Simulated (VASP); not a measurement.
Consider the following.

```
CELL_PARAMETERS angstrom
      0.00000     2.16711     2.16711
      2.16711     0.00000     2.16711
      2.16711     2.16711     0.00000
ATOMIC_POSITIONS crystal
  Ti 0.00000 0.00000 0.00000
  C  0.50000 0.50000 0.50000
```

The numbers are results of PBE GGA, VASP's PBE PAW potentials (set 64) (plane waves; VASP 6.6.1), not measurements. Run with 600 eV cut-off, 14×14×14 Γ-centred mesh, first-order Methfessel-Paxton smearing of 0.10 eV, potentials Ti_sv C.

Each row applies one change to this cell, which was relaxed at other settings and keeps the small stress of the first row; at a fixed cut-off the stress holds a Pulay part, so it need not integrate to ΔE exactly. Stress is in GPa, positive when the cell is compressed.

```json
[
 {"change": "none", "ΔE (meV/atom)": "0.0", "σxx": "-0.12", "σyy": "-0.12", "σzz": "-0.12", "largest shear component, with its sign (GPa)": "0.00", "largest force (eV/Å)": "0.000"},
 {"change": "uniaxial strain of -1.0 % along z", "ΔE (meV/atom)": "1.7", "σxx": "1.12", "σyy": "1.12", "σzz": "5.21", "largest shear component, with its sign (GPa)": "0.00", "largest force (eV/Å)": "0.000"},
 {"change": "atom 2 (C) moved by -0.200 Å along z", "ΔE (meV/atom)": "92.2", "σxx": "0.53", "σyy": "0.53", "σzz": "13.12", "largest shear component, with its sign (GPa)": "0.00", "largest force (eV/Å)": "1.974"},
 {"change": "atom 2 (C) moved by 0.200 Å along x", "ΔE (meV/atom)": "92.2", "σxx": "13.12", "σyy": "0.53", "σzz": "0.53", "largest shear component, with its sign (GPa)": "0.00", "largest force (eV/Å)": "1.974"},
 {"change": "isotropic strain of +0.5 %", "ΔE (meV/atom)": "1.7", "σxx": "-3.74", "σyy": "-3.74", "σzz": "-3.74", "largest shear component, with its sign (GPa)": "0.00", "largest force (eV/Å)": "0.000"},
 {"change": "atom 1 (Ti) moved by 0.150 Å along x", "ΔE (meV/atom)": "(withheld)", "σxx": "(withheld)", "σyy": "(withheld)", "σzz": "(withheld)", "largest shear component, with its sign (GPa)": "(withheld)", "largest force (eV/Å)": "(withheld)"},
 {"change": "isotropic strain of +1.5 %", "ΔE (meV/atom)": "(withheld)", "σxx": "(withheld)", "σyy": "(withheld)", "σzz": "(withheld)", "largest shear component, with its sign (GPa)": "(withheld)", "largest force (eV/Å)": "(withheld)"}
]
```

### Question
Some entries are withheld; supply them.

### Answer

- isotropic strain of +1.5 %, ΔE (meV/atom): 15.1
- isotropic strain of +1.5 %, σxx: -10.30
- isotropic strain of +1.5 %, σyy: -10.30
- isotropic strain of +1.5 %, σzz: -10.30
- isotropic strain of +1.5 %, largest shear component, with its sign (GPa): 0.00
- isotropic strain of +1.5 %, largest force (eV/Å): 0.000
- atom 1 (Ti) moved by 0.150 Å along x, ΔE (meV/atom): 50.6
- atom 1 (Ti) moved by 0.150 Å along x, σxx: 6.87
- atom 1 (Ti) moved by 0.150 Å along x, σyy: 0.39
- atom 1 (Ti) moved by 0.150 Å along x, σzz: 0.39
- atom 1 (Ti) moved by 0.150 Å along x, largest shear component, with its sign (GPa): 0.00
- atom 1 (Ti) moved by 0.150 Å along x, largest force (eV/Å): 1.364

Failed runs are left out, and for metals the shear rows, which the mesh's noise covers.

The compound is TiC in the rock salt structure.
